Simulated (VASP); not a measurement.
Consider the following.

```
MoP
1.0
    3.19199     0.00000     0.00000
   -1.59600     2.76434     0.00000
    0.00000     0.00000     3.15802
Mo P
1 1
Direct
  0.00000   0.00000   0.00000
  0.33333   0.66667   0.50000
```

The numbers are results of LDA (Ceperley-Alder, Perdew-Zunger), VASP's LDA PAW potentials (set 64) (plane waves; VASP 6.6.1), not measurements. Run with 530 eV cut-off, 12×12×10 Γ-centred mesh, first-order Methfessel-Paxton smearing of 0.10 eV, potentials Mo_sv P.

Finite-difference elastic constants of metals are sensitive to mesh and smearing; shear constants can be off by tens of GPa.

Question: Give the elastic stiffness tensor with the ions relaxed (GPa, in the frame of the cell).

Answer: 
```json
[
 {"": "xx", "xx": "384", "yy": "133", "zz": "172", "yz": "0.0", "xz": "0.0", "xy": "0.0"},
 {"": "yy", "xx": "133", "yy": "384", "zz": "172", "yz": "0.0", "xz": "0.0", "xy": "0.0"},
 {"": "zz", "xx": "172", "yy": "172", "zz": "538", "yz": "0.0", "xz": "0.0", "xy": "0.0"},
 {"": "yz", "xx": "0.0", "yy": "0.0", "zz": "0.0", "yz": "189", "xz": "0.0", "xy": "0.0"},
 {"": "xz", "xx": "0.0", "yy": "0.0", "zz": "0.0", "yz": "0.0", "xz": "189", "xy": "0.0"},
 {"": "xy", "xx": "0.0", "yy": "0.0", "zz": "0.0", "yz": "0.0", "xz": "0.0", "xy": "126"}
]
```

Question: What does the run give for the Hill bulk modulus, Hill shear modulus, Young's modulus, Poisson's ratio?

Answer: 
```json
{
 "hill_bulk_modulus": "247 GPa",
 "hill_shear_modulus": "153 GPa",
 "Young's modulus": "380 GPa",
 "Poisson's ratio": "0.243"
}
```

The structure comes from a computed database's MoP entry (P-6m2); how it stands against other phases isn't given here. It was relaxed first. The electron count is odd and the run is not spin-polarised, which forces a metal.
